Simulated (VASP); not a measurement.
# ZrB2 with r2SCAN: from relaxation to properties, part 2 of 5

Wanted: the relaxed cell of ZrB2 and its properties. The start is a cell from a database of measured crystal structures.

VASP 6.6.1, plane waves and PAW; the level of theory is named at each step.

Still holding for the runs below: The k-mesh is coarse for a metal.

So far. Step 2 (Full relaxation (r2SCAN)): It ends with forces that vanish by symmetry and a pressure of 0.02 GPa. The volume lies +0.4 % from that of the database's start.

## (3) Single point with fields (r2SCAN)

Level of this step: r2SCAN; plane waves and PAW (Zr_sv, B) (VASP).

The relaxed cell gets a fresh self-consistent run, on a basis set for its own volume, to fix the density and to check the remaining stress.

File INCAR:

```
SYSTEM = ZrB2
PREC = Accurate
ENCUT = 420
EDIFF = 1E-06
NELM = 100
ISMEAR = 0
SIGMA = 0.05
LREAL = .FALSE.
ALGO = Normal
METAGGA = R2SCAN
LASPH = .TRUE.
NBANDS = 15
LORBIT = 11
LWAVE = .FALSE.
LCHARG = .TRUE.
ISIF = 2
LELF = .TRUE.
LVHAR = .TRUE.
```

File POSCAR:

```
ZrB2
1.0
    3.1690453248      0.0000000000      0.0000000000
   -1.5845226624      2.7444737571      0.0000000000
    0.0000000000      0.0000000000      3.5490419465
Zr B
1 2
Direct
    0.0000000000      0.0000000000      0.0000000000
    0.3333333333      0.6666666667      0.5000000000
    0.6666666667      0.3333333333      0.5000000000
```

File KPOINTS:

```
Automatic mesh
0
Gamma
7 7 6
0 0 0
```

Potentials, in the order of the species: Zr_sv and B (PBE family, release 64).

Launch:

```console
$ mpirun -np 2 vasp_std
```

The program printed:

```text
[banner, memory and clock lines left out]
running    2 mpi-ranks, on    1 nodes
 distrk:  each k-point on    2 cores,    1 groups
 distr:  one band on    1 cores,    2 groups

 POSCAR found type information on POSCAR ZrB
 POSCAR found :  2 types and       3 ions
 [... a notice as in an earlier step ...]

 LDA part: xc-table for (None), standard interpolation
|                                                                             |
|           W    W    AA    RRRRR   N    N  II  N    N   GGGG   !!!           |
|           W    W   A  A   R    R  NN   N  II  NN   N  G    G  !!!           |
|           W    W  A    A  R    R  N N  N  II  N N  N  G       !!!           |
|           W WW W  AAAAAA  RRRRR   N  N N  II  N  N N  G  GGG   !            |
|           WW  WW  A    A  R   R   N   NN  II  N   NN  G    G                |
|           W    W  A    A  R    R  N    N  II  N    N   GGGG   !!!           |
|                                                                             |
|     The number of bands has been changed from the values supplied in        |
|     The orbitals not found in the WAVECAR file will be initialized with     |
|     random numbers, which is usually adequate. For correlated               |
|     calculations, however, you should redo the groundstate calculation.     |
|     I found NBANDS = 15. Now, NBANDS = 16.                                  |
|                                                                             |

 POSCAR, INCAR and KPOINTS ok, starting setup
 FFT: planning ... GRIDC
 FFT: planning ... GRID_SOFT
 FFT: planning ... GRID
 WAVECAR not read
 entering main loop
       N       E                     dE             d eps       ncg     rms          rms(c)
DAV:   1     0.638019244915E+02    0.63802E+02   -0.87011E+03  1040   0.968E+02
DAV:   2    -0.460883856709E+02   -0.10989E+03   -0.10541E+03  1336   0.270E+02
DAV:   3    -0.494014508431E+02   -0.33131E+01   -0.32927E+01  1568   0.396E+01
DAV:   4    -0.494411394636E+02   -0.39689E-01   -0.39673E-01  1240   0.425E+00
DAV:   5    -0.494423013164E+02   -0.11619E-02   -0.11618E-02  1496   0.436E-01    0.232E+01
DAV:   6    -0.406777583870E+02    0.87645E+01   -0.63310E+00  1384   0.197E+01    0.728E+00
DAV:   7    -0.406091123362E+02    0.68646E-01   -0.71123E-01  1312   0.623E+00    0.184E+00
DAV:   8    -0.406212979295E+02   -0.12186E-01   -0.42413E-02  1192   0.166E+00    0.115E+00
DAV:   9    -0.406272855544E+02   -0.59876E-02   -0.89785E-03  1416   0.884E-01    0.911E-02
DAV:  10    -0.406275687701E+02   -0.28322E-03   -0.46275E-04  1256   0.159E-01    0.522E-02
DAV:  11    -0.406276200029E+02   -0.51233E-04   -0.67212E-05  1280   0.777E-02    0.115E-02
DAV:  12    -0.406276201794E+02   -0.17642E-06   -0.14085E-06  1008   0.103E-02
   1 F= -.40627620E+02 E0= -.40627331E+02  d E =-.578308E-03
```

Wall time 19 s (2 MPI ranks of Intel Xeon Platinum 8259CL at 2.50GHz (Skylake/Cascade Lake), shared host); peak memory 0.23 GiB.

OUTCAR, selected parts (step 3):

```text
  LATTYP: Found a hexagonal cell.
 ALAT       =     3.1690453248
 C/A-ratio  =     1.1199088630

The static configuration has the point symmetry D_6h.

 Found     32 irreducible k-points:

   k-points           NKPTS =     32   k-points in BZ     NKDIM =     32   number of bands    NBANDS=     16

   ENCUT  =  420.0 eV  30.87 Ry    5.56 a.u.   5.30  5.30  5.93*2*pi/ulx,y,z

   NELECT =      18.0000    total number of electrons

 E-fermi :  10.3660

 k-point     1 :       0.0000    0.0000    0.0000
  band No.  band energies     occupation
    ...
      5      -3.0282      2.00000
      6       7.8545      2.00000
      7       7.8545      2.00000
      8       7.9148      2.00000
      9       7.9480      2.00000
     10      14.2058      0.00000
     11      14.2058      0.00000
     12      14.9746      0.00000
     13      14.9746      0.00000
     14      15.5726      0.00000
    ...

 k-point     2 :       0.1429   -0.0000    0.0000
  band No.  band energies     occupation
    ...
      5      -2.6036      2.00000
      6       6.6736      2.00000
      7       7.5615      2.00000
      8       7.8241      2.00000
      9       8.2815      2.00000
     10      13.3574      0.00000
     11      13.9512      0.00000
     12      14.1335      0.00000
     13      14.6853      0.00000
     14      16.9067      0.00000
    ...

  Total       -0.0030017     -0.0030017      0.0051606      0.0000000      0.0000000      0.0000000
  in kB       -0.1558026     -0.1558026      0.2678613      0.0000000      0.0000000      0.0000000
  external PRESSURE =      -0.0145813 kB  Pullay stress =       0.0000000 kB

  energy-cutoff  :      420.00
  volume of cell :       30.87
      direct lattice vectors                 reciprocal lattice vectors
     3.169045325  0.000000000  0.000000000     0.315552445  0.182184289  0.000000000
    -1.584522662  2.744473757  0.000000000     0.000000000  0.364368578  0.000000000
     0.000000000  0.000000000  3.549041947     0.000000000  0.000000000  0.281766182

 POSITION                                       TOTAL-FORCE (eV/Angst)
 -----------------------------------------------------------------------------------
      0.00000      0.00000      0.00000        -0.000000      0.000000      0.000000
     -0.00000      1.82965      1.77452        -0.000000      0.000000      0.000000
      1.58452      0.91482      1.77452         0.000000     -0.000000      0.000000
 -----------------------------------------------------------------------------------
    total drift:                               -0.000000      0.000000      0.000000

  FREE ENERGIE OF THE ION-ELECTRON SYSTEM (eV)
  ---------------------------------------------------
  free  energy   TOTEN  =       -40.6276201794 eV

  energy  without entropy=      -40.6270418710  energy(sigma->0) =      -40.62733103

[... 3 parts as in an earlier step ...]

[... 7 further parts left out ...]
```

Numbers from this step:

```
SCF cycles : 12
bands      : 16
pressure   : -0.001458 GPa
```

Valence electrons inside each PAW sphere by angular momentum. Sphere charges, by row:

| atom | s (e) | p (e) | d (e) | tot (e) |
| --- | --- | --- | --- | --- |
| Zr1 | 2.164 | 6.034 | 1.727 | 9.924 |
| B2 | 0.68 | 1.237 | 0 | 1.917 |
| B3 | 0.68 | 1.237 | 0 | 1.917 |

ELF in the ab plane at fractional z = 0.500, with atoms of B within 0.2 Å of it. It is the smooth field of the valence electrons, not physical close to the nuclei.

Values, 16 rows by 16 columns:
```
0.17 0.21 0.31 0.46 0.60 0.72 0.79 0.83 0.83 0.80 0.72 0.60 0.46 0.31 0.21 0.17
0.23 0.31 0.42 0.54 0.62 0.67 0.69 0.69 0.68 0.67 0.62 0.54 0.42 0.31 0.23 0.21
0.37 0.46 0.54 0.57 0.53 0.43 0.35 0.35 0.43 0.53 0.57 0.54 0.46 0.37 0.31 0.31
0.53 0.60 0.62 0.53 0.31 0.11 0.05 0.10 0.31 0.53 0.62 0.60 0.53 0.46 0.42 0.46
0.68 0.72 0.67 0.43 0.11 0.01 0.02 0.11 0.43 0.67 0.72 0.68 0.60 0.54 0.54 0.60
0.79 0.79 0.69 0.35 0.05 0.02 0.05 0.35 0.69 0.80 0.79 0.72 0.62 0.57 0.62 0.72
0.85 0.83 0.69 0.35 0.10 0.11 0.35 0.69 0.83 0.85 0.80 0.67 0.53 0.53 0.67 0.80
0.87 0.83 0.68 0.43 0.31 0.43 0.69 0.83 0.87 0.83 0.69 0.43 0.31 0.43 0.68 0.83
0.85 0.80 0.67 0.53 0.53 0.67 0.80 0.85 0.83 0.69 0.35 0.11 0.10 0.35 0.69 0.83
0.79 0.72 0.62 0.57 0.62 0.72 0.79 0.80 0.69 0.35 0.05 0.02 0.05 0.35 0.69 0.79
0.68 0.60 0.54 0.54 0.60 0.68 0.72 0.67 0.43 0.11 0.02 0.01 0.11 0.43 0.67 0.72
0.53 0.46 0.42 0.46 0.53 0.60 0.62 0.53 0.31 0.10 0.05 0.11 0.31 0.53 0.62 0.60
0.37 0.31 0.31 0.37 0.46 0.54 0.57 0.53 0.43 0.35 0.35 0.43 0.53 0.57 0.54 0.46
0.23 0.21 0.23 0.31 0.42 0.54 0.62 0.67 0.68 0.69 0.69 0.67 0.62 0.54 0.42 0.31
0.17 0.17 0.21 0.31 0.46 0.60 0.72 0.80 0.83 0.83 0.79 0.72 0.60 0.46 0.31 0.21
0.15 0.17 0.23 0.37 0.53 0.68 0.79 0.85 0.87 0.85 0.79 0.68 0.53 0.37 0.23 0.17
```
Columns run along a (3.2 Å), rows up along b (3.2 Å). Atoms in or near the plane, at fractional coordinates: B at (0.33, 0.67), B at (0.67, 0.33).

Electrostatic potential energy in the ab plane at fractional z = 0.500, with atoms of B within 0.2 Å of it. With pseudopotentials it is smooth inside the atoms' cores, unlike the true potential.

Values in eV, 16 rows by 16 columns:
```
  0   0   0   0  -2  -3  -7 -11 -11  -7  -4  -2   0   0   0   0
  0   0   0  -2  -5 -15 -25 -28 -25 -15  -5  -2   0   0   0   0
  0   0  -2  -6 -21 -32 -30 -30 -32 -22  -6  -2   0   0   0   0
  0  -2  -5 -21 -32 -16  -3 -16 -32 -21  -5  -2   0   0   0   0
 -2  -3 -15 -32 -16   0   0 -16 -32 -15  -3  -2  -2  -2  -2  -2
 -4  -7 -25 -30  -3   0  -2 -30 -25  -7  -4  -3  -5  -6  -5  -4
 -5 -11 -28 -30 -16 -16 -30 -28 -11  -5  -7 -15 -21 -22 -15  -7
 -5 -11 -25 -32 -32 -32 -25 -11  -5 -11 -25 -32 -32 -32 -25 -11
 -5  -7 -15 -22 -21 -15  -7  -5 -11 -28 -30 -16 -16 -30 -28 -11
 -4  -4  -5  -6  -5  -3  -4  -7 -25 -30  -2   0  -3 -30 -25  -7
 -2  -2  -2  -2  -2  -2  -3 -15 -32 -16   0   0 -16 -32 -15  -3
  0   0   0   0   0  -2  -5 -21 -32 -16  -3 -16 -32 -21  -5  -2
  0   0   0   0   0  -2  -6 -22 -32 -30 -30 -32 -21  -6  -2   0
  0   0   0   0   0  -2  -5 -15 -25 -28 -25 -15  -5  -2   0   0
  0   0   0   0   0  -2  -4  -7 -11 -11  -7  -3  -2   0   0   0
  0   0   0   0   0  -2  -4  -5  -5  -5  -4  -2   0   0   0   0
```
Columns run along a (3.2 Å; values clipped at the 3rd and 97th percentile), rows up along b (3.2 Å). Atoms in or near the plane, at fractional coordinates: B at (0.33, 0.67), B at (0.67, 0.33).

Valence density in the ab plane at fractional z = 0.500, with atoms of B within 0.2 Å of it. It is the smooth field of the valence electrons, not physical close to the nuclei.

Ten even steps from '0' (0.14 e/Å³) to '9' (0.79 e/Å³):
```
0012357997532100
0113579997531100
1235788887532111
2357765677532212
4578633687543333
6798535897655555
8998668998777777
9998789999987899
8777777899866899
6555556798535897
4333345786336875
2212235776567753
1111235788887532
0001135799975311
0001235799753210
0001246898642100
```
Columns run along a (3.2 Å), rows up along b (3.2 Å). Atoms in or near the plane, at fractional coordinates: B at (0.33, 0.67), B at (0.67, 0.33).

In this run the pressure is 0.00 GPa, small enough to go on.

## (4) Band structure (r2SCAN)

Levels along the symmetry lines show where the bands peak and cross; KPOINTS_OPT computes them in the converged potential.

File INCAR:

```
SYSTEM = ZrB2
PREC = Accurate
ENCUT = 420
EDIFF = 1E-06
NELM = 100
ISMEAR = 0
SIGMA = 0.05
LREAL = .FALSE.
ALGO = Normal
METAGGA = R2SCAN
LASPH = .TRUE.
NBANDS = 22
LORBIT = 11
LWAVE = .FALSE.
LCHARG = .FALSE.
KPAR = 2
```

POSCAR is that of step 3.

KPOINTS is that of step 3.

File KPOINTS_OPT:

```
Line mode
16
Line-mode
Reciprocal
  0.00000000   0.00000000   0.00000000 GAMMA
  0.50000000   0.00000000   0.00000000 M

  0.50000000   0.00000000   0.00000000 M
  0.33333333   0.33333333   0.00000000 K

  0.33333333   0.33333333   0.00000000 K
  0.00000000   0.00000000   0.00000000 GAMMA

  0.00000000   0.00000000   0.00000000 GAMMA
  0.00000000   0.00000000   0.50000000 A

  0.00000000   0.00000000   0.50000000 A
  0.50000000   0.00000000   0.50000000 L

  0.50000000   0.00000000   0.50000000 L
  0.33333333   0.33333333   0.50000000 H

  0.33333333   0.33333333   0.50000000 H
  0.00000000   0.00000000   0.50000000 A

  0.50000000   0.00000000   0.50000000 L
  0.50000000   0.00000000   0.00000000 M

  0.33333333   0.33333333   0.00000000 K
  0.33333333   0.33333333   0.50000000 H
```

Launch:

```console
$ mpirun -np 2 vasp_std
```

The program printed:

```text
[banner, memory and clock lines left out]
running    2 mpi-ranks, on    1 nodes
 distrk:  each k-point on    1 cores,    2 groups
 distr:  one band on    1 cores,    1 groups

 POSCAR found type information on POSCAR ZrB
 POSCAR found :  2 types and       3 ions
 [... a notice as in an earlier step ...]

 LDA part: xc-table for (None), standard interpolation
 POSCAR, INCAR and KPOINTS ok, starting setup
 FFT: planning ... GRIDC
 FFT: planning ... GRID_SOFT
 FFT: planning ... GRID
 WAVECAR not read
 entering main loop
       N       E                     dE             d eps       ncg     rms          rms(c)
DAV:   1     0.680503415360E+02    0.68050E+02   -0.83272E+03  1416   0.718E+02
DAV:   2    -0.455883459088E+02   -0.11364E+03   -0.10897E+03  1688   0.222E+02
DAV:   3    -0.493928500833E+02   -0.38045E+01   -0.37381E+01  1958   0.332E+01
DAV:   4    -0.494414297615E+02   -0.48580E-01   -0.48557E-01  1618   0.358E+00
DAV:   5    -0.494422890418E+02   -0.85928E-03   -0.85927E-03  1766   0.362E-01    0.232E+01
DAV:   6    -0.406805606616E+02    0.87617E+01   -0.44870E+00  1838   0.143E+01    0.711E+00
DAV:   7    -0.406111377176E+02    0.69423E-01   -0.48759E-01  1580   0.454E+00    0.191E+00
DAV:   8    -0.406205212096E+02   -0.93835E-02   -0.25568E-02  1598   0.114E+00    0.135E+00
DAV:   9    -0.406274071758E+02   -0.68860E-02   -0.97916E-03  1608   0.737E-01    0.141E-01
DAV:  10    -0.406275433544E+02   -0.13618E-03   -0.31497E-04  1610   0.108E-01    0.409E-02
DAV:  11    -0.406276200411E+02   -0.76687E-04   -0.94787E-05  1536   0.723E-02    0.255E-02
DAV:  12    -0.406276200308E+02    0.10351E-07   -0.14440E-06  1610   0.873E-03
   1 F= -.40627620E+02 E0= -.40627331E+02  d E =-.578317E-03
 Start KPOINTS_OPT (optional k-point list driver)
k-point batch [1-32\144]
       N       E                     dE             ncg
DAV:   1    -0.295688470309E+03   -0.14755E+05     1408
DAV:   2    -0.410997694510E+04   -0.38143E+04     1734
DAV:   3    -0.422498211767E+04   -0.11501E+03     1942
DAV:   4    -0.422657788117E+04   -0.15958E+01     1618
DAV:   5    -0.422660117202E+04   -0.23291E-01     1772
DAV:   6    -0.422660166686E+04   -0.49484E-03     1606
DAV:   7    -0.422660168223E+04   -0.15370E-04     1482
DAV:   8    -0.422660168270E+04   -0.46773E-06     1056
[...]
k-point batch [129-144\144]
       N       E                     dE             ncg
DAV:   1     0.103084487170E+05   -0.11384E+05      712
DAV:   2     0.844443186801E+04   -0.18640E+04      862
DAV:   3     0.839251577764E+04   -0.51916E+02      994
DAV:   4     0.839146896102E+04   -0.10468E+01      812
DAV:   5     0.839145188875E+04   -0.17072E-01     1004
DAV:   6     0.839145143672E+04   -0.45203E-03      800
DAV:   7     0.839145142341E+04   -0.13314E-04      820
DAV:   8     0.839145142290E+04   -0.50666E-06      586
```

Run time: 53 s. Hardware: 2 MPI ranks; peak memory 0.3 GiB.

From OUTCAR (step 4):

```text
The static configuration has the point symmetry D_6h.

 Found     32 irreducible k-points:

   k-points           NKPTS =     32   k-points in BZ     NKDIM =     32   number of bands    NBANDS=     22

   NELECT =      18.0000    total number of electrons

 E-fermi :  10.3660

 k-point     1 :       0.0000    0.0000    0.0000
  band No.  band energies     occupation
    ...
      5      -3.0283      2.00000
      6       7.8544      2.00000
      7       7.8544      2.00000
      8       7.9149      2.00000
      9       7.9479      2.00000
     10      14.2059      0.00000
     11      14.2059      0.00000
     12      14.9746      0.00000
     13      14.9746      0.00000
     14      15.5726      0.00000
    ...

 k-point     2 :       0.1429   -0.0000    0.0000
  band No.  band energies     occupation
    ...
      5      -2.6037      2.00000
      6       6.6735      2.00000
      7       7.5615      2.00000
      8       7.8240      2.00000
      9       8.2816      2.00000
     10      13.3573      0.00000
     11      13.9513      0.00000
     12      14.1334      0.00000
     13      14.6853      0.00000
     14      16.9066      0.00000
    ...

  Total       -0.0028978     -0.0028978      0.0053532      0.0000000      0.0000000      0.0000000
  in kB       -0.1504110     -0.1504110      0.2778594      0.0000000      0.0000000      0.0000000
  external PRESSURE =      -0.0076542 kB  Pullay stress =       0.0000000 kB

 POSITION                                       TOTAL-FORCE (eV/Angst)
 -----------------------------------------------------------------------------------
      0.00000      0.00000      0.00000         0.000000      0.000000      0.000000
     -0.00000      1.82965      1.77452        -0.000000      0.000000      0.000000
      1.58452      0.91482      1.77452        -0.000000      0.000000      0.000000
 -----------------------------------------------------------------------------------
    total drift:                               -0.000000      0.000000      0.000000

  FREE ENERGIE OF THE ION-ELECTRON SYSTEM (eV)
  ---------------------------------------------------
  free  energy   TOTEN  =       -40.6276200308 eV

  energy  without entropy=      -40.6270417142  energy(sigma->0) =      -40.62733087

[... 8 parts as in an earlier step ...]

[... 5 further parts left out ...]
```

This step gave:

- bands: 22
- pressure: -7.65e-4 GPa

Electronic bands along the path, in eV, zero at the Fermi level; # counts the bands kept:

| point | #2 | #3 | #4 | #5 | #6 | #7 | #8 | #9 |
| --- | --- | --- | --- | --- | --- | --- | --- | --- |
| Γ | -2.51 | -2.51 | -2.45 | -2.42 | 3.84 | 3.84 | 4.61 | 4.61 |
| 0.53 of the way | -5.58 | -3.38 | -2.72 | -1.86 | 2.53 | 3.14 | 3.88 | 3.97 |
| M | -9.00 | -3.92 | -3.05 | -2.54 | 2.50 | 2.67 | 5.39 | 5.45 |
| 0.53 of the way | -8.77 | -5.33 | -3.48 | -0.54 | -0.34 | 3.33 | 4.80 | 6.42 |
| K | -8.19 | -7.03 | -2.39 | -2.39 | 1.83 | 1.83 | 3.62 | 9.15 |
| 0.47 of the way | -5.81 | -4.03 | -3.43 | -0.71 | 1.39 | 1.60 | 4.93 | 6.36 |
| Γ | -2.51 | -2.51 | -2.45 | -2.42 | 3.84 | 3.84 | 4.61 | 4.61 |
| 0.53 of the way | -5.54 | -1.84 | -1.84 | 0.49 | 1.52 | 1.52 | 2.83 | 2.83 |
| A | -7.18 | -0.80 | -0.80 | 0.64 | 0.64 | 1.09 | 1.09 | 2.13 |
| 0.53 of the way | -5.36 | -5.12 | -3.63 | -1.60 | 3.04 | 3.12 | 3.16 | 4.91 |
| L | -7.33 | -4.63 | -4.14 | -2.04 | 4.13 | 4.44 | 5.76 | 6.65 |
| 0.47 of the way | -7.83 | -4.86 | -3.61 | -2.25 | 4.26 | 5.46 | 6.04 | 6.67 |
| H | -9.14 | -5.06 | -2.68 | -2.68 | 4.49 | 6.46 | 6.46 | 7.05 |
| 0.47 of the way | -5.77 | -4.80 | -4.14 | -2.01 | 3.05 | 4.05 | 4.16 | 5.14 |
| A | -7.18 | -0.80 | -0.80 | 0.64 | 0.64 | 1.09 | 1.09 | 2.13 |
| jump to L | -7.33 | -4.63 | -4.14 | -2.04 | 4.13 | 4.44 | 5.76 | 6.65 |
| 0.47 of the way | -8.39 | -4.04 | -3.02 | -2.79 | 1.88 | 4.81 | 5.59 | 6.77 |
| M | -9.00 | -3.92 | -3.05 | -2.54 | 2.50 | 2.67 | 5.39 | 5.45 |
| jump to K | -8.19 | -7.03 | -2.39 | -2.39 | 1.83 | 1.83 | 3.62 | 9.15 |
| 0.47 of the way | -8.64 | -6.23 | -2.59 | -2.59 | 3.58 | 3.58 | 4.01 | 8.12 |
| H | -9.14 | -5.06 | -2.68 | -2.68 | 4.49 | 6.46 | 6.46 | 7.05 |

Of the projections kept (Zr, B), the largest for each band there; the rest of the weight can lie on other orbitals:

| point | #2 | #3 | #4 | #5 | #6 | #7 | #8 | #9 |
| --- | --- | --- | --- | --- | --- | --- | --- | --- |
| Γ | B 0.62 | B 0.62 | Zr 0.98 | B 0.85 | Zr 1.00 | Zr 1.00 | Zr 0.66 | Zr 0.66 |
| M | B 0.90 | Zr 0.57 | B 0.96 | Zr 0.87 | B 0.94 | Zr 1.00 | Zr 0.96 | Zr 0.81 |
| K | B 0.86 | B 0.72 | Zr 0.59 | Zr 0.59 | Zr 0.81 | Zr 0.81 | Zr 0.86 | Zr 0.62 |
| Γ | B 0.62 | B 0.62 | Zr 0.98 | B 0.85 | Zr 1.00 | Zr 1.00 | Zr 0.66 | Zr 0.66 |
| A | B 0.51 | B 1.00 | B 1.00 | Zr 0.79 | Zr 0.79 | Zr 1.00 | Zr 1.00 | Zr 0.88 |
| L | B 0.91 | B 0.71 | Zr 0.73 | B 0.72 | Zr 0.96 | B 0.91 | Zr 1.00 | Zr 0.80 |

The electronic bands as a text plot (rows in eV, shown from -8.0 to 5.6 only):

```
    5.3 |*     ***     * *  ******    * *       **    * ****   *
    4.7 |     *  **  *  * * *          *  *  *  *       *       *
    4.2 |*****   * *     * * *       *  ***** ** **          ***
    3.6 |******     *     *****       **        *     *  *  *
    3.0 |   *** * *       *    *    **           **       *  *
    2.5 |  **  *   *     *    *    ***            ***  *   **
    1.9 |       *   *    *      *****              * *  ***
    1.3 |            ****      *****                **
    0.8 |        * *  **         **                 **
    0.2 |                      *   *
   -0.4 |         *   **      *     *              *
   -0.9 |               *        **                  *
   -1.5 |        * * *   *   *  *    *            * *
   -2.1 | *****           **  **   *  ******     *    **
   -2.6 |***** **   *     ****      *       *****  *    *********
   -3.2 | *** ***  * ** **   *      **      *  *  **    ****
   -3.8 |  * ******    ** *           *   **    *     ** ***
   -4.3 |        *     *      *      * ***       **   ***
   -4.9 |   *            *            *  *********              *
   -5.5 |         *   *        *     **           *            *
   -6.0 |    *         **       *                *            *
   -6.6 |          * *              *  *           *        **
   -7.2 |     *     * *          ***    **      *   **
   -7.7 |            *                    **   *      **
         Γ      M   K       Γ     A      L   H      A|L   M|K   H
```

There is no gap at this level.

Of the bands kept, 2 cross the Fermi level on this path.

(Continued in part 3 of 5.)

[Lines on the potential files, build, host, timing and source positions are cut from VASP's logs without a mark.]

[Logs are printed without paths, hosts, clocks, repeated set-up lines and the standing remarks that a program may print on its own settings, such as how far it seeks lower states.]

[Hosts, paths, dates, database ids (printed as entryN), source tags and the programs' standing remarks are cut or masked in the printed files.]

[A measured line is paired with the nearest computed mode of its activity, which favours agreement.]

[In band tables of VASP the shares of atoms and orbitals are scaled to a sum of 1 inside the atoms' spheres.]
